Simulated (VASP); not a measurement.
VASP runs on Zr3N4 (space group I-43d) share one base input (PBEsol GGA, plane waves, VASP's PBE PAW potentials (set 64)) and change the settings named in each case.

File KPOINTS:
```
Automatic mesh
0
Gamma
4 4 4
0 0 0
```

**INCAR**
```
SYSTEM = Zr3N4
PREC = Accurate
ENCUT = 400
EDIFF = 1E-6
NELM = 100
ALGO = Normal
LREAL = Auto
LASPH = .TRUE.
ISMEAR = 0
SIGMA = 0.01
GGA = PS
LMAXMIX = 4
LWAVE = .FALSE.
LCHARG = .FALSE.
ISIF = 2
```

POSCAR:
```
Zr3N4
1
   -3.4614340000     3.4614340000     3.4614340000
    3.4614340000    -3.4614340000     3.4614340000
    3.4614340000     3.4614340000    -3.4614340000
Zr N
6 8
Direct
  0.8750000000   0.1250000000   0.7500000000
  0.6250000000   0.3750000000   0.2500000000
  0.7500000000   0.8750000000   0.1250000000
  0.2500000000   0.6250000000   0.3750000000
  0.1250000000   0.7500000000   0.8750000000
  0.3750000000   0.2500000000   0.6250000000
  0.6303200000   0.6303200000   0.6303200000
  0.3696800000   0.5000000000   0.0000000000
  0.5000000000   0.0000000000   0.8696800000
  0.0000000000   0.3696800000   0.5000000000
  0.8696800000   0.5000000000   0.0000000000
  0.1303200000   0.1303200000   0.1303200000
  0.0000000000   0.8696800000   0.5000000000
  0.5000000000   0.0000000000   0.3696800000
```

POTCAR, in this order: Zr_sv N (PBE.64 set). Program: vasp_std.

| change | E (eV/atom) | P (GPa) |
|---|---|---|
| base run | -10.4281 | -23.06 |
| NEDOS = 601, KPOINTS 6×6×6 Γ-centred mesh | -10.4284 | -23.04 |
| NEDOS = 601, KPOINTS 6×6×6 Γ-centred mesh | -10.4284 | -23.04 |
| NEDOS = 601, KPOINTS 6×6×6 Γ-centred mesh | -10.4284 | -23.04 |
 Energies of different potentials or functionals have different zeros.

The structure comes from a computed database's Zr3N4 entry; how it stands against other phases isn't given here. The cell was not relaxed at this level.
